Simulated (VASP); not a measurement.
Method: PBEsol GGA, VASP's PBE PAW potentials (set 64) (plane waves; VASP 6.6.1).

Input for VASP

File KPOINTS:
```
Automatic mesh
0
Gamma
5 5 4
0 0 0
```

**KPOINTS_OPT**
```
k-points along high-symmetry lines
15
Line-mode
Reciprocal
  0.000000   0.000000   0.000000 ! GAMMA
  0.500000   0.500000   0.000000 ! S

  0.000000   0.000000   0.000000 ! GAMMA
  0.000000   0.000000   0.500000 ! Z

  0.000000   0.000000   0.000000 ! GAMMA
  0.500000   0.000000   0.000000 ! X

  0.000000   0.000000   0.000000 ! GAMMA
  0.000000   0.500000   0.000000 ! Y

  0.000000   0.000000   0.000000 ! GAMMA
  0.500000   0.000000   0.500000 ! U

  0.000000   0.000000   0.000000 ! GAMMA
  0.000000   0.500000   0.500000 ! T

  0.500000   0.500000   0.000000 ! S
  0.500000   0.500000   0.500000 ! R

  0.000000   0.000000   0.500000 ! Z
  0.500000   0.500000   0.500000 ! R
```

**INCAR**
```
ALGO  =  Normal
EDIFF  =  1E-6
ENCUT  =  400
GGA  =  PS
ISIF  =  2
ISMEAR  =  0
LASPH  =  .True.
LCHARG  =  .False.
LMAXMIX  =  4
LORBIT  =  11
LREAL  =  .False.
LWAVE  =  .True.
NELM  =  100
PREC  =  Accurate
SIGMA  =  0.05
SYSTEM  =  Sn
```

### POSCAR
```
Sn
1
    4.7909809821     0.0000000000     0.0000000000
    0.0000000000     4.7909809821     0.0000000000
    0.0000000000     0.0000000000     6.2493042638
Sn
4
Direct
  0.0000000000   0.0000000000   0.0000000000
  0.5000000000   0.0000000000   0.2500000000
  0.5000000000   0.5000000000   0.5000000000
  0.0000000000   0.5000000000   0.7500000000
```

POTCAR, in this order: Sn_d (PBE.64 set). Program: vasp_std.

The resulting files:

**OSZICAR**
```
       N       E                     dE             d eps       ncg     rms          rms(c)
DAV:   1     0.495511236923E+03    0.49551E+03   -0.25360E+04  1196   0.207E+03
DAV:   2     0.454153922326E+02   -0.45010E+03   -0.44668E+03  1196   0.521E+02
DAV:   3    -0.146335827908E+02   -0.60049E+02   -0.59477E+02  1420   0.188E+02
DAV:   4    -0.169506303151E+02   -0.23170E+01   -0.23155E+01  1303   0.429E+01
DAV:   5    -0.170297436620E+02   -0.79113E-01   -0.79110E-01  1821   0.746E+00    0.426E+00
DAV:   6    -0.169031439865E+02    0.12660E+00   -0.84119E-02  1553   0.334E+00    0.246E+00
DAV:   7    -0.168403603661E+02    0.62784E-01   -0.12278E-01  1273   0.319E+00    0.236E-01
DAV:   8    -0.168424795033E+02   -0.21191E-02   -0.17448E-02  1353   0.148E+00    0.887E-02
DAV:   9    -0.168430082806E+02   -0.52878E-03   -0.89955E-04  1686   0.211E-01    0.343E-02
DAV:  10    -0.168430279291E+02   -0.19648E-04   -0.61259E-05  1447   0.458E-02    0.689E-03
DAV:  11    -0.168430316762E+02   -0.37471E-05   -0.56956E-06  1058   0.165E-02    0.235E-03
DAV:  12    -0.168430321659E+02   -0.48972E-06   -0.11099E-06   905   0.603E-03
   1 F= -.16843032E+02 E0= -.16843029E+02  d E =-.622055E-05
       N       E                     dE             ncg
       N       E                     dE             ncg
       N       E                     dE             ncg
       N       E                     dE             ncg
       N       E                     dE             ncg
       N       E                     dE             ncg
       N       E                     dE             ncg
```

OUTCAR:
```
------------------------ aborting loop because EDIFF is reached ----------------------------------------
  FORCE on cell =-STRESS in cart. coord.  units (eV):
  Direction    XX          YY          ZZ          XY          YZ          ZX
  --------------------------------------------------------------------------------------
  Total       -1.4047174     -1.4047174     -0.0340344      0.0000000     -0.0000000      0.0000000
  in kB      -15.6898573    -15.6898573     -0.3801445      0.0000000     -0.0000000      0.0000000
  external PRESSURE =     -10.5866197 kB  Pullay stress =       0.0000000 kB
  volume of cell :      143.44
      direct lattice vectors                 reciprocal lattice vectors
     4.790980982  0.000000000  0.000000000     0.208725521  0.000000000  0.000000000
     0.000000000  4.790980982  0.000000000     0.000000000  0.208725521  0.000000000
     0.000000000  0.000000000  6.249304264     0.000000000  0.000000000  0.160017813
 POSITION                                       TOTAL-FORCE (eV/Angst)
 -----------------------------------------------------------------------------------
      0.00000      0.00000      0.00000         0.000000     -0.000000     -0.000000
      2.39549      0.00000      1.56233         0.000000      0.000000     -0.000000
      2.39549      2.39549      3.12465        -0.000000      0.000000      0.000000
      0.00000      2.39549      4.68698        -0.000000      0.000000     -0.000000
 -----------------------------------------------------------------------------------
    total drift:                                0.000000      0.000000     -0.000000
  FREE ENERGIE OF THE ION-ELECTRON SYSTEM (eV)
  ---------------------------------------------------
  free  energy   TOTEN  =       -16.8430321659 eV

  energy  without entropy=      -16.8430259453  energy(sigma->0) =      -16.84302906

 total charge

# of ion       s       p       d       tot
------------------------------------------
    1        1.172   1.158   9.965  12.294
    2        1.172   1.158   9.965  12.294
    3        1.172   1.158   9.965  12.294
    4        1.172   1.158   9.965  12.294
--------------------------------------------------
tot          4.686   4.633  39.858  49.177
```
(Selected blocks of OUTCAR.)

The compound is Sn in the diamond structure, grey tin, stable below 13 °C. This cell is a strained film of it, stretched equally along both in-plane axes and shortened along c: c/a is 1.304, against √2 for the unstrained cubic crystal in the same setting.
